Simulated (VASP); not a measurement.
# Li24F in VASP: a series of runs

Li24F is run at these levels: PBE; tasks: single point.

Program: VASP 6.6.1. These are calculated values, not measurements. Logs are shortened: lines on timing, memory, paths and dates and some standing lists are left out, and cuts for length are marked.

### Step 1. The cell of the first run

The cell holds a slab with vacuum, 25 atoms: a = 6.980 Å, b = 9.067 Å, c = 18.403 Å, α = 90.00°, β = 90.00°, γ = 54.74°.

### Step 2. Single point, PBE

Input file INCAR:

```
ALGO = Normal
EDIFF = 1E-6
ENCUT = 520
GGA = PE
ISIF = 2
ISMEAR = -1
LASPH = T
LCHARG = F
LREAL = Auto
LWAVE = F
NBANDS = 58
NELM = 80
PREC = Accurate
SIGMA = 0.1
```

Input file KPOINTS:

```
k-points
0
Gamma
  3 2 1
```

Input file POSCAR:

```
Li24F
1.0
    6.9800000000      0.0000000000      0.0000000000
    5.2350000000      7.4034080000      0.0000000000
    0.0000000000      0.0000000000     18.4034080000
Li F
24 1
Direct
   -0.2500000000      0.3333333000      0.0543378000
    0.2500000000      0.3333333000      0.0543378000
   -0.2500000000      0.6666667000      0.0543378000
    0.2500000000      0.6666667000      0.0543378000
   -0.2500000000      1.0000000000      0.0543378000
    0.2500000000      1.0000000000      0.0543378000
   -0.0058041569     -0.0044387532      0.1828726555
    0.5076655107      0.0017048459      0.1834734620
    0.0039213913      0.3267897850      0.1770049607
    0.4984048135      0.3359281422      0.1808979510
   -0.0001198997      0.6616895465      0.1780674423
    0.5039418867      0.6665349772      0.1788379295
   -0.2435812236      0.3389515929      0.3060215620
    0.2311350204      0.3413749247      0.3062389161
   -0.2460885778      0.6679434347      0.3061007365
    0.2459889397      0.6659182770      0.3040717484
   -0.2543805476      1.0051571901      0.3231351000
    0.2557730968      0.9921026784      0.3074918648
    0.0228148488      0.0109456270      0.4562738645
    0.4648186169      0.0035642773      0.4568615468
    0.0128602599      0.3241070105      0.4487024793
    0.4885277647      0.3373634891      0.4262662785
   -0.0103591422      0.6812133161      0.4303649784
    0.5151077127      0.6478838849      0.4233980115
    0.1730109741      0.1041153873      0.4885329530
```

Potentials or basis: VASP PAW PBE potentials, release 64 (Li_sv, F).

The run is started by

```
$ cat potpaw_PBE.64/Li_sv/POTCAR potpaw_PBE.64/F/POTCAR > POTCAR
$ mpirun -np 1 vasp_std > vasp.out
```

OUTCAR:

```text
EDIFF = 1E-6
   ENCUT = 520
   GGA = PE
   ISIF = 2
   ISMEAR = -1
   LASPH = T
   LREAL = Auto
   NELM = 80
   PREC = Accurate

 ion  position               nearest neighbor table
   1  0.750  0.333  0.054-
   2  0.250  0.333  0.054-
   3  0.750  0.667  0.054-
   4  0.250  0.667  0.054-
   5  0.750  0.000  0.054-
   6  0.250  0.000  0.054-
[... 10 lines left out ...]
  17  0.746  0.005  0.323-
  18  0.256  0.992  0.307-
  19  0.023  0.011  0.456-  25 1.79
  20  0.465  0.004  0.457-  25 1.78
  21  0.013  0.324  0.449-  25 1.79
  22  0.489  0.337  0.426-
  23  0.990  0.681  0.430-
  24  0.515  0.648  0.423-
  25  0.173  0.104  0.489-  20 1.78  19 1.79  21 1.79

  LATTYP: Found a simple monoclinic cell.
 ALAT       =     6.9800000000
 B/A-ratio  =     2.6365914040
 C/A-ratio  =     1.0897247360
 COS(beta)  =    -0.2294157338

  Lattice vectors:

 A1 = (   6.9800000000,   0.0000000000,   0.0000000000)
 A2 = (   0.0000000000,   0.0000000000, -18.4034080000)
 A3 = (  -1.7450000000,   7.4034080000,   0.0000000000)

Analysis of symmetry for initial positions (statically):
=====================================================================
 Subroutine PRICEL returns:
 Original cell was already a primitive cell.

 Routine SETGRP: Setting up the symmetry group for a
 simple monoclinic supercell.

 Subroutine GETGRP returns: Found  1 space group operations
 (whereof  1 operations were pure point group operations)
 out of a pool of  4 trial point group operations.

The static configuration has the point symmetry C_1 .

Analysis of symmetry for dynamics (positions and initial velocities):
=====================================================================
 Subroutine PRICEL returns:
 Original cell was already a primitive cell.

 Routine SETGRP: Setting up the symmetry group for a
 simple monoclinic supercell.

 Subroutine GETGRP returns: Found  1 space group operations
 (whereof  1 operations were pure point group operations)
 out of a pool of  4 trial point group operations.

The dynamic configuration has the point symmetry C_1 .

 Subroutine INISYM returns: Found  1 space group operations
 (whereof  1 operations are pure point group operations),
 and found     1 'primitive' translations

----------------------------------------------------------------------------------------

                                     Primitive cell

  volume of cell :     951.0106

  direct lattice vectors                    reciprocal lattice vectors
     6.980000000  0.000000000  0.000000000     0.143266476 -0.101304696  0.000000000
     5.235000000  7.403408000  0.000000000     0.000000000  0.135072929  0.000000000
     0.000000000  0.000000000 18.403408000     0.000000000  0.000000000  0.054337762

  length of vectors
     6.980000000  9.067285978 18.403408000     0.175464881  0.135072929  0.054337762

  position of ions in fractional coordinates (direct lattice)
     0.750000000  0.333333300  0.054337800
     0.250000000  0.333333300  0.054337800
     0.750000000  0.666666700  0.054337800
     0.250000000  0.666666700  0.054337800
     0.750000000  0.000000000  0.054337800
     0.250000000  0.000000000  0.054337800
[... 17 lines left out ...]
     0.515107713  0.647883885  0.423398011
     0.173010974  0.104115387  0.488532953

  ion indices of the primitive-cell ions
   primitive index   ion index
                 1           1
                 2           2
                 3           3
                 4           4
                 5           5
                 6           6
[... 17 lines left out ...]
                24          24
                25          25

----------------------------------------------------------------------------------------

 KPOINTS: k-points

Automatic generation of k-mesh.
 Grid dimensions read from file:
 generate k-points for:    3    2    1

 Generating k-lattice:

  Cartesian coordinates                     Fractional coordinates (reciprocal lattice)
     0.047755492 -0.033768232  0.000000000     0.333333333 -0.000000000  0.000000000
     0.000000000  0.067536464  0.000000000     0.000000000  0.500000000  0.000000000
     0.000000000  0.000000000  0.054337762     0.000000000  0.000000000  1.000000000

  Length of vectors
     0.058488294  0.067536464  0.054337762

  Shift w.r.t. Gamma in fractional coordinates (k-lattice)
     0.000000000  0.000000000  0.000000000

 -----------------------------------------------------------------------------
|                                                                             |
|           W    W    AA    RRRRR   N    N  II  N    N   GGGG   !!!           |
|           W    W   A  A   R    R  NN   N  II  NN   N  G    G  !!!           |
|           W    W  A    A  R    R  N N  N  II  N N  N  G       !!!           |
|           W WW W  AAAAAA  RRRRR   N  N N  II  N  N N  G  GGG   !            |
|           WW  WW  A    A  R   R   N   NN  II  N   NN  G    G                |
|           W    W  A    A  R    R  N    N  II  N    N   GGGG   !!!           |
|                                                                             |
|     Your reciprocal lattice and k-lattice belong to different lattice       |
|     classes:                                                                |
|                                                                             |
|        The reciprocal lattice is simple monoclinic,                         |
|        whereas your k-lattice is base centered orthorhombic.                |
|                                                                             |
|     Results are often still useful ...                                      |
|                                                                             |
 -----------------------------------------------------------------------------

 Subroutine IBZKPT returns following result:
 ===========================================

 Found      4 irreducible k-points:

 Following reciprocal coordinates:
            Coordinates               Weight
  0.000000  0.000000  0.000000      1.000000
  0.333333  0.000000  0.000000      2.000000
  0.000000  0.500000  0.000000      1.000000
  0.333333  0.500000  0.000000      2.000000
   k-points           NKPTS =      4   k-points in BZ     NKDIM =      4   number of bands    NBANDS=     58
   number of dos      NEDOS =    301   number of ions     NIONS =     25
   total plane-waves  NPLWV = 529200
   dimension x,y,z NGX =    54 NGY =   70 NGZ =  140
   dimension x,y,z NGXF=   108 NGYF=  140 NGZF=  280
   ions per type =              24   1
   NGX,Y,Z   is equivalent  to a cutoff of  12.86, 12.83, 12.65 a.u.
   NGXF,Y,Z  is equivalent  to a cutoff of  25.72, 25.67, 25.29 a.u.
 SYSTEM =  unknown system
   PREC   = accura    normal or accurate (medium, high low for compatibility)
   ISTART =      0    job   : 0-new  1-cont  2-samecut
   ICHARG =      2    charge: 1-file 2-atom 10-const
   ISPIN  =      1    spin polarized calculation?
   LNONCOLLINEAR =      F non collinear calculations
   LSORBIT =      F    spin-orbit coupling
   LASPH  =      T    aspherical Exc in radial PAW
   ENCUT  =  520.0 eV  38.22 Ry    6.18 a.u.  12.98 16.86 34.22*2*pi/ulx,y,z
   NELM   =     80;   NELMIN=  2; NELMDL= -5     # of ELM steps
   EDIFF  = 0.1E-05   stopping-criterion for ELM
   LREAL  =      T    real-space projection
   EDIFFG = 0.1E-04   stopping-criterion for IOM
   NSW    =      0    number of steps for IOM
[... 5 lines left out ...]
   TEBEG  =    0.0;   TEEND  =   0.0 temperature during run
   PSTRESS=    0.0 pullay stress
   NELECT =      79.0000    total number of electrons
   NUPDOWN=      -1.0000    fix difference up-down
   EMIN   =  10.00;   EMAX   =-10.00  energy-range for DOS
   EFERMI =   0.00;   METHOD = LEGACY
   ISMEAR =    -1;   SIGMA  =   0.10  broadening in eV -4-tet -1-fermi 0-gaus
   EFERMI_NEDOS =   21; number of points for ismear=-14 and -15
   IALGO  =     38    algorithm
   IMIX   =      4    mixing-type and parameters
     AMIX     =   0.40;   BMIX     =  1.00
     AMIX_MAG =   1.60;   BMIX_MAG =  1.00
  volume/ion in A,a.u.               =      38.04       256.71
  Fermi-wavevector in a.u.,A,eV,Ry     =   0.714313  1.349856  6.942284  0.510244
  Thomas-Fermi vector in A             =   1.802180
   LORBIT       =      0    0 simple, 1 ext, 2 COOP (PROOUT), +10 PAW based schemes
   GGA     = PE    functional components
   LHFCALC =     F    Hartree Fock is set to
   AEXX    =    0.0000 exact exchange contribution
   IVDW    =     0    specifies the selected vdW correction
   LEPSILON=     F    determine dielectric tensor
   LRPA    =     F    only Hartree local field effects (RPA)
 non-spin polarized calculation
  energy-cutoff  :      520.00
  volume of cell :      951.01
 maximum number of plane-waves:     25610
 NGX is ok and might be reduce to    54
   NGX = 25   NGY = 33   NGZ = 69

 number of electron      79.0000010 magnetization

 Free energy of the ion-electron system (eV)
  ---------------------------------------------------
  ext. energy  EPLUGINS =         0.00000000
  ---------------------------------------------------
  free energy    TOTEN  =       -50.06876833 eV

  energy without entropy =      -49.55606517  energy(sigma->0) =      -49.81241675

 E-fermi :  -1.0069     XC(G=0):  -4.4953

 val. band max:       -1.0174074799   @ k =   0.3333   0.0000   0.0000
 cond. band min:      -0.9975591138   @ k =   0.0000   0.5000   0.0000
 fundamental gap:      0.0198483661
 Fermi energy:        -1.0068799041

 k-point     1 :       0.0000    0.0000    0.0000
  band No.  band energies     occupation
      1     -48.0097      2.00000
      2     -48.0039      2.00000
      3     -47.9990      2.00000
      4     -47.9881      2.00000
      5     -47.9788      2.00000
      6     -47.9757      2.00000
[... 43 lines left out ...]
     50       0.7099      0.00000
     51       0.7738      0.00000

 k-point     2 :       0.3333    0.0000    0.0000
  band No.  band energies     occupation
      1     -48.0096      2.00000
      2     -48.0037      2.00000
      3     -47.9991      2.00000
      4     -47.9881      2.00000
      5     -47.9791      2.00000
      6     -47.9756      2.00000
[... 43 lines left out ...]
     50       0.7469      0.00000
     51       1.0185      0.00000

 k-point     3 :       0.0000    0.5000    0.0000
  band No.  band energies     occupation
      1     -48.0096      2.00000
      2     -48.0038      2.00000
      3     -47.9989      2.00000
      4     -47.9882      2.00000
      5     -47.9795      2.00000
      6     -47.9754      2.00000
[... 43 lines left out ...]
     50       0.4634      0.00000
     51       0.7088      0.00000

 k-point     4 :       0.3333    0.5000    0.0000
  band No.  band energies     occupation
      1     -48.0096      2.00000
      2     -48.0037      2.00000
      3     -47.9992      2.00000
      4     -47.9882      2.00000
      5     -47.9789      2.00000
      6     -47.9758      2.00000
[... 43 lines left out ...]
     50       0.2900      0.00000
     51       0.6754      0.00000
 [bands above 51 left out]

------------------------ aborting loop because EDIFF is reached ----------------------------------------

  FORCE on cell =-STRESS in cart. coord.  units (eV):
  Direction    XX          YY          ZZ          XY          YZ          ZX
  --------------------------------------------------------------------------------------
  -------------------------------------------------------------------------------------
  Total       -0.4476383     -0.8292384     -0.3630351     -0.0024808      0.0240819      0.0158307
  in kB       -0.7541409     -1.3970264     -0.6116090     -0.0041795      0.0405710      0.0266702
  external PRESSURE =      -0.9209254 kB  Pullay stress =       0.0000000 kB

 VOLUME and BASIS-vectors are now :
 -----------------------------------------------------------------------------
  energy-cutoff  :      520.00
  volume of cell :      951.01
      direct lattice vectors                 reciprocal lattice vectors
     6.980000000  0.000000000  0.000000000     0.143266476 -0.101304696  0.000000000
     5.235000000  7.403408000  0.000000000     0.000000000  0.135072929  0.000000000
     0.000000000  0.000000000 18.403408000     0.000000000  0.000000000  0.054337762

 POSITION                                       TOTAL-FORCE (eV/Angst)
 -----------------------------------------------------------------------------------
      6.98000      2.46780      1.00000        -0.015424      0.006764     -0.019721
      3.49000      2.46780      1.00000         0.013681      0.003342     -0.010265
      8.72500      4.93561      1.00000        -0.001935     -0.013052     -0.031401
      5.23500      4.93561      1.00000         0.002527     -0.002760      0.000907
      5.23500      0.00000      1.00000        -0.002313      0.006726     -0.003948
      1.74500      0.00000      1.00000         0.001542     -0.001833      0.074826
[... 17 lines left out ...]
      6.98712      4.79655      7.79197        -0.002770     -0.004137     -0.002753
      1.75266      0.77081      8.99067         0.001960     -0.007428      0.024684
 -----------------------------------------------------------------------------------
    total drift:                               -0.003397      0.004779      0.014456

  FREE ENERGIE OF THE ION-ELECTRON SYSTEM (eV)
  ---------------------------------------------------
  free  energy   TOTEN  =       -50.0687683265 eV

  energy  without entropy=      -49.5560651660  energy(sigma->0) =      -49.81241675
```

Wall time 19 min (1 thread of Intel Xeon 8259CL, shared host); peak memory 0.99 GiB.

Results:

```
Free energy            : -50.0688 eV
Largest force          : 0.075 eV/Å
Band gap on the k mesh : zero (an odd number of electrons rules out a gap without spin polarisation)
```

Forces on the atoms (eV/Å):
```
Li  -0.015  0.007 -0.020
Li   0.014  0.003 -0.010
Li  -0.002 -0.013 -0.031
Li   0.003 -0.003  0.001
Li  -0.002  0.007 -0.004
Li   0.002 -0.002  0.075
Li  -0.002  0.001 -0.010
Li   0.006 -0.005 -0.009
Li   0.000 -0.002  0.003
Li   0.002 -0.005 -0.002
Li  -0.001  0.002  0.000
Li   0.000  0.002 -0.005
Li   0.000 -0.006 -0.001
Li  -0.006  0.006 -0.010
Li   0.004 -0.002  0.007
Li   0.003  0.005  0.008
Li   0.004  0.005 -0.001
Li  -0.003 -0.001  0.008
Li  -0.020 -0.009 -0.012
Li   0.017  0.003 -0.013
Li  -0.001  0.023 -0.006
Li   0.004 -0.007  0.012
Li  -0.003  0.003 -0.002
Li  -0.003 -0.004 -0.003
F    0.002 -0.007  0.025
```

Caveat: the k points lie up to 0.37 Å⁻¹ apart, too coarse for converged energies and pressures of a metal; the cutoff is under 1.25 times the usual one of these potentials, so pressure, stress and relaxed cells hold a basis-set (Pulay) error; there is no dipole correction, which matters where the two faces differ.

### Step 3. Single point, PBE

Input file INCAR:

```
PREC = Accurate ; ENCUT = 520
EDIFF = 1E-6 ; ISMEAR = -1
SIGMA = 0.1 ; LREAL = Auto
LASPH = T ; NELM = 100
ALGO = Normal ; ISIF = 2
LWAVE = F ; LCHARG = F
GGA = PE ; NBANDS = 58
```

Input file KPOINTS:

```
Automatic mesh
0
Gamma
  3 2 1
```

Input file POSCAR:

```
Li24F
1.0
    6.9800000000      0.0000000000      0.0000000000
    5.2350000000      7.4034080000      0.0000000000
    0.0000000000      0.0000000000     18.4034080000
Li F
24 1
Direct
   -0.2500000000      0.3333333300      0.0543377600
    0.2500000000      0.3333333300      0.0543377600
   -0.2500000000      0.6666666700      0.0543377600
    0.2500000000      0.6666666700      0.0543377600
   -0.2500000000      1.0000000000      0.0543377600
    0.2500000000      1.0000000000      0.0543377600
   -0.0086743076     -0.0007266167      0.1833485529
    0.5052073386      0.0051674255      0.1827288430
   -0.0048191616      0.3343889341      0.1787038061
    0.4993689513      0.3390183864      0.1778743515
    0.0005293310      0.6653044556      0.1808914443
    0.4952257688      0.6742110503      0.1767777782
   -0.2543137364      0.3318014599      0.3061540304
    0.2536486149      0.3341318078      0.3042658266
   -0.2568070216      0.6607215507      0.3063177805
    0.2691507493      0.6585966619      0.3062904402
   -0.2457060592      0.9941519680      0.3235536800
    0.2441546508      1.0077755380      0.3075698729
    0.0352984851     -0.0048966915      0.4567326962
    0.4773965636     -0.0114950566      0.4562505610
   -0.0152273665      0.3515957851      0.4235720188
    0.5102961886      0.3182549681      0.4306092753
    0.0117899579      0.6614225093      0.4263322742
    0.4874661838      0.6752159357      0.4486385059
    0.3268619620     -0.1045878251      0.4884129764
```

Potentials or basis: VASP PAW PBE potentials, release 64 (Li_sv, F).

The run is started by

```
$ cat potpaw_PBE.64/Li_sv/POTCAR potpaw_PBE.64/F/POTCAR > POTCAR
$ mpirun -np 1 vasp_std > vasp.out
```

It took 23 min on 1 thread of Intel Xeon 8259CL, shared host; peak memory 0.99 GiB.

Results (log left out):

```yaml
Free_energy: -50.0689 eV
Largest_force: 0.073 eV/Å
Band_gap_on_the_k_mesh: zero (an odd number of electrons rules out a gap without spin polarisation)
```

Forces on the atoms (eV/Å):
```
Li   0.002  0.013 -0.034
Li  -0.003  0.003 -0.001
Li   0.016 -0.007 -0.022
Li  -0.015 -0.004 -0.012
Li   0.002 -0.007 -0.006
Li  -0.002  0.002  0.073
Li  -0.004  0.004 -0.002
Li   0.001  0.001 -0.003
Li   0.001 -0.002  0.001
Li   0.001  0.000  0.006
Li  -0.002  0.000  0.003
Li   0.000  0.003  0.012
Li  -0.004 -0.001  0.006
Li  -0.001 -0.005  0.003
Li  -0.001  0.005 -0.010
Li   0.002 -0.005 -0.013
Li  -0.001 -0.002 -0.012
Li   0.003  0.003  0.003
Li  -0.015  0.001 -0.010
Li   0.016  0.007 -0.009
Li   0.000 -0.001 -0.002
Li   0.005 -0.004 -0.004
Li   0.000  0.009  0.011
Li   0.000 -0.018 -0.001
F    0.000  0.005  0.022
```

Levels at points of the mesh, in eV from the Fermi level:
| k point | band 35 | band 36 | band 37 | band 38 | band 39 | band 40 | band 41 | band 42 | band 43 | band 44 |
| --- | --- | --- | --- | --- | --- | --- | --- | --- | --- | --- |
| (0.00, 0.00, 0.00) | -0.87 | -0.65 | -0.54 | -0.35 | -0.25 | -0.18 | 0.01 | 0.04 | 0.25 | 0.49 |
| (0.00, 0.50, 0.00) | -0.89 | -0.84 | -0.34 | -0.21 | 0.01 | 0.04 | 0.25 | 0.29 | 0.39 | 0.41 |

Caveat: the k points lie up to 0.37 Å⁻¹ apart, too coarse for converged energies and pressures of a metal; the cutoff is under 1.25 times the usual one of these potentials, so pressure, stress and relaxed cells hold a basis-set (Pulay) error; there is no dipole correction, which matters where the two faces differ.

[end of part 1 of 2]

The gap in the log of VASP goes by the Fermi energy; the results here count the filled bands.